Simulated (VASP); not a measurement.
Output of a VASP run:

### OSZICAR
```
...
DAV:   2    -0.511096703365E+02   -0.24312E-02   -0.27032E-02  2364   0.993E-01    0.900E-02
DAV:   3    -0.511095632756E+02    0.10706E-03   -0.10868E-03  1998   0.791E-01    0.733E-02
DAV:   4    -0.511095349462E+02    0.28329E-04   -0.22696E-04  2128   0.349E-01    0.471E-02
DAV:   5    -0.511095217165E+02    0.13230E-04   -0.99292E-05  2216   0.688E-02    0.292E-02
DAV:   6    -0.511095248543E+02   -0.31378E-05   -0.21154E-05  1026   0.802E-02
  43 F= -.51109525E+02 E0= -.51109525E+02  d E =-.105654E-02
       N       E                     dE             d eps       ncg     rms          rms(c)
DAV:   1    -0.510949393436E+02    0.14582E-01   -0.41128E+00  1640   0.687E+00    0.509E-01
DAV:   2    -0.511113508581E+02   -0.16412E-01   -0.18334E-01  2356   0.249E+00    0.243E-01
DAV:   3    -0.511104906985E+02    0.86016E-03   -0.77889E-03  1948   0.190E+00    0.176E-01
DAV:   4    -0.511103083409E+02    0.18236E-03   -0.15891E-03  2112   0.952E-01    0.113E-01
DAV:   5    -0.511102148048E+02    0.93536E-04   -0.50873E-04  2696   0.259E-01    0.732E-02
DAV:   6    -0.511102099773E+02    0.48275E-05   -0.24928E-04  2376   0.129E-01    0.205E-02
DAV:   7    -0.511102143661E+02   -0.43888E-05   -0.21628E-05  1068   0.112E-01
  44 F= -.51110214E+02 E0= -.51110214E+02  d E =-.174605E-02
       N       E                     dE             d eps       ncg     rms          rms(c)
DAV:   1    -0.511060066970E+02    0.42033E-02   -0.12000E+00  1596   0.372E+00    0.294E-01
DAV:   2    -0.511112267193E+02   -0.52200E-02   -0.59907E-02  2344   0.131E+00    0.118E-01
DAV:   3    -0.511110055362E+02    0.22118E-03   -0.15471E-03  2022   0.506E-01    0.972E-02
DAV:   4    -0.511109575224E+02    0.48014E-04   -0.32717E-04  2208   0.362E-01    0.639E-02
DAV:   5    -0.511109345313E+02    0.22991E-04   -0.11392E-04  2180   0.184E-01    0.405E-02
DAV:   6    -0.511109316279E+02    0.29034E-05   -0.66526E-05  1872   0.105E-01
  45 F= -.51110932E+02 E0= -.51110932E+02  d E =-.717262E-03
       N       E                     dE             d eps       ncg     rms          rms(c)
DAV:   1    -0.511058495275E+02    0.50850E-02   -0.13066E+00  1604   0.388E+00    0.302E-01
DAV:   2    -0.511115488355E+02   -0.56993E-02   -0.65277E-02  2306   0.138E+00    0.128E-01
DAV:   3    -0.511112916758E+02    0.25716E-03   -0.17934E-03  2042   0.563E-01    0.103E-01
DAV:   4    -0.511112427085E+02    0.48967E-04   -0.37758E-04  2128   0.337E-01    0.689E-02
DAV:   5    -0.511112156083E+02    0.27100E-04   -0.11793E-04  2202   0.170E-01    0.446E-02
DAV:   6    -0.511112102733E+02    0.53350E-05   -0.67544E-05  1790   0.128E-01
  46 F= -.51111210E+02 E0= -.51111210E+02  d E =-.995907E-03
       N       E                     dE             d eps       ncg     rms          rms(c)
DAV:   1    -0.511081460526E+02    0.30696E-02   -0.16122E+00  1680   0.433E+00    0.286E-01
DAV:   2    -0.511126897774E+02   -0.45437E-02   -0.52610E-02  2342   0.137E+00    0.133E-01
DAV:   3    -0.511124564417E+02    0.23334E-03   -0.21891E-03  1992   0.688E-01    0.850E-02
DAV:   4    -0.511124244568E+02    0.31985E-04   -0.40657E-04  2224   0.390E-01    0.595E-02
DAV:   5    -0.511124137934E+02    0.10663E-04   -0.88578E-05  1852   0.208E-01    0.406E-02
DAV:   6    -0.511124158504E+02   -0.20569E-05   -0.10512E-04  1748   0.102E-01    0.169E-02
DAV:   7    -0.511124205984E+02   -0.47480E-05   -0.48963E-05  1528   0.506E-02
  47 F= -.51112421E+02 E0= -.51112421E+02  d E =-.121033E-02
```

File OUTCAR:
```
------------------------ aborting loop because EDIFF is reached ----------------------------------------
  FORCE on cell =-STRESS in cart. coord.  units (eV):
  Direction    XX          YY          ZZ          XY          YZ          ZX
  --------------------------------------------------------------------------------------
  Total       -1.7306593     -2.0026899     -0.3022838      0.0000000      0.0000000      0.0000000
  in kB       -4.3911132     -5.0813227     -0.7669691      0.0000000      0.0000000      0.0000000
  external PRESSURE =      -3.4131350 kB  Pullay stress =       0.0000000 kB
  volume of cell :      631.46
      direct lattice vectors                 reciprocal lattice vectors
     5.422469910  0.000000000  0.000000000     0.184417805  0.000000000  0.000000000
     0.000000000  3.834265559  0.000000000     0.000000000  0.260806140  0.000000000
     0.000000000  0.000000000 30.371635844     0.000000000  0.000000000  0.032925457
  FREE ENERGIE OF THE ION-ELECTRON SYSTEM (eV)
  ---------------------------------------------------
  free  energy   TOTEN  =       -51.1124205984 eV

  energy  without entropy=      -51.1124205984  energy(sigma->0) =      -51.11242060

 reached required accuracy - stopping structural energy minimisation
```
(Selected blocks of OUTCAR.)

**POSCAR**
```
CuCl(110) slab
1
    5.4224699100     0.0000000000     0.0000000000
    0.0000000000     3.8342655586    -0.0000000000
   -0.0000000000    -0.0000000000    30.3716358440
Cu Cl
8 8
Direct
  0.9145910856   0.0000000000   0.7007794184
  0.5331748082   0.5000000000   0.6644890883
  0.0034395023   0.0000000000   0.5968768337
  0.5007514507   0.5000000000   0.5314581888
  0.0007514507   0.0000000000   0.4685418112
  0.5034395023   0.5000000000   0.4031231663
  0.0331748082   0.0000000000   0.3355109117
  0.4145910856   0.5000000000   0.2992205816
  0.2816597134   0.0000000000   0.6582313291
  0.7594255251   0.5000000000   0.7301168881
  0.2514419573   0.0000000000   0.5320724513
  0.7555159574   0.5000000000   0.5961925075
  0.2555159574   0.0000000000   0.4038074925
  0.7514419573   0.5000000000   0.4679275487
  0.2594255251   0.0000000000   0.2698831119
  0.7816597134   0.5000000000   0.3417686709
```

Q: Write an INCAR and KPOINTS that could have produced this output.

A: One answer among several that fit: the input of the run itself, PBE GGA, plane waves, VASP's PBE PAW potentials (set 64).

### KPOINTS
```
Automatic mesh
0
Gamma
4 5 1
0 0 0
```

INCAR:
```
# general
SYSTEM  = CuCl(110) slab
PREC    = Normal
ENCUT   = 400   # plane-wave cut-off (eV)
LREAL   = F
LASPH   = T   # aspherical one-centre terms

# electronic loop
EDIFF   = 1E-5   # SCF stop (eV)
NELM    = 100   # most electronic steps
NELMIN  = 4
ALGO    = Normal   # blocked Davidson
LMAXMIX = 4   # l cut-off of mixed one-centre charges

# smearing
ISMEAR  = 0
SIGMA   = 0.05   # width (eV)

# functional
GGA     = PE   # PBE

# ions
IBRION  = 2   # conjugate gradients
NSW     = 120   # most ionic steps
ISIF    = 2   # forces and stress, cell fixed
EDIFFG  = -0.03

# output
LWAVE   = T
LCHARG  = F

# other
LDIPOL  = T
IDIPOL  = 3
DIPOL   = 0.5 0.5 0.5
```

POTCAR, in this order: Cu Cl (PBE.64 set). Program: vasp_std.

The cell is a thin slab with vacuum, built from CuCl (zinc blende): (110) face.
